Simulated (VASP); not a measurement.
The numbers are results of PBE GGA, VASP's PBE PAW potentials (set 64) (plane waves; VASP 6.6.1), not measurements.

VASP ran on this input.

POSCAR:
```
LiF
1
    0.0000000000     1.9747000000     1.9747000000
    1.9747000000     0.0000000000     1.9747000000
    1.9747000000     1.9747000000     0.0000000000
Li F
1 1
Direct
  0.0000000000   0.0000000000   0.0000000000
  0.5000000000   0.5000000000   0.5000000000
```

INCAR:
```
ENCUT=400   ! plane-wave cut-off (eV)
LASPH=.TRUE.   ! aspherical one-centre terms
NELM=100   ! most electronic steps
LREAL=.FALSE.   ! projection in real space or not
ISIF=2   ! forces and stress, cell fixed
PREC=Accurate
LCHARG=.FALSE.
ALGO=Normal
LWAVE=.FALSE.
GGA=PE   ! PBE
EDIFF=1E-6   ! SCF stop (eV)
SIGMA=0.02   ! width (eV)
SYSTEM=LiF
ISMEAR=-1
```

KPOINTS:
```
Automatic
0
gamma
7 7 7
0 0 0
```

POTCAR, in this order: Li_sv F (PBE.64 set). Program: vasp_std.

Output

OSZICAR:
```
       N       E                     dE             d eps       ncg     rms          rms(c)
DAV:   1     0.188797150081E+02    0.18880E+02   -0.50983E+03   384   0.919E+02
DAV:   2    -0.967048391341E+01   -0.28550E+02   -0.28345E+02   417   0.178E+02
DAV:   3    -0.101560430322E+02   -0.48556E+00   -0.48483E+00   440   0.213E+01
DAV:   4    -0.101635454278E+02   -0.75024E-02   -0.74945E-02   479   0.223E+00
DAV:   5    -0.101636289084E+02   -0.83481E-04   -0.83480E-04   454   0.173E-01    0.438E+00
DAV:   6    -0.966522471296E+01    0.49840E+00   -0.23935E+00   371   0.120E+01    0.145E+00
DAV:   7    -0.966896339495E+01   -0.37387E-02   -0.24548E-02   479   0.167E+00    0.898E-01
DAV:   8    -0.967529999459E+01   -0.63366E-02   -0.15622E-02   482   0.164E+00    0.948E-02
DAV:   9    -0.967539270731E+01   -0.92713E-04   -0.94824E-04   392   0.326E-01    0.395E-02
DAV:  10    -0.967546636565E+01   -0.73658E-04   -0.12548E-04   390   0.110E-01    0.872E-03
DAV:  11    -0.967546481295E+01    0.15527E-05   -0.39700E-06   460   0.242E-02    0.132E-03
DAV:  12    -0.967546467312E+01    0.13983E-06   -0.37706E-07   393   0.668E-03
   1 F= -.96754647E+01 E0= -.96754647E+01  d E =-.187392E-10
```

**OUTCAR**
```
------------------------ aborting loop because EDIFF is reached ----------------------------------------
  FORCE on cell =-STRESS in cart. coord.  units (eV):
  Direction    XX          YY          ZZ          XY          YZ          ZX
  --------------------------------------------------------------------------------------
  Total       -0.6520214     -0.6520214     -0.6520214      0.0000000      0.0000000      0.0000000
  in kB      -67.8326979    -67.8326979    -67.8326979      0.0000000      0.0000000      0.0000000
  external PRESSURE =     -67.8326979 kB  Pullay stress =       0.0000000 kB
  volume of cell :       15.40
      direct lattice vectors                 reciprocal lattice vectors
     0.000000000  1.974700000  1.974700000    -0.253203018  0.253203018  0.253203018
     1.974700000  0.000000000  1.974700000     0.253203018 -0.253203018  0.253203018
     1.974700000  1.974700000  0.000000000     0.253203018  0.253203018 -0.253203018
  FREE ENERGIE OF THE ION-ELECTRON SYSTEM (eV)
  ---------------------------------------------------
  free  energy   TOTEN  =        -9.6754646731 eV

  energy  without entropy=       -9.6754646731  energy(sigma->0) =       -9.67546467
```
(Selected blocks of OUTCAR.)

At this cut-off the stress carries a Pulay error, which pulls relaxed volumes low. Here it is large enough to make the pressure of a compressed cell negative.

The structure is a typed LiF crystal (Fm-3m). The cell was not relaxed at this level: the POSCAR holds a LiF cell compressed on purpose, its lattice scaled by 0.98 (-5.9 % in volume).
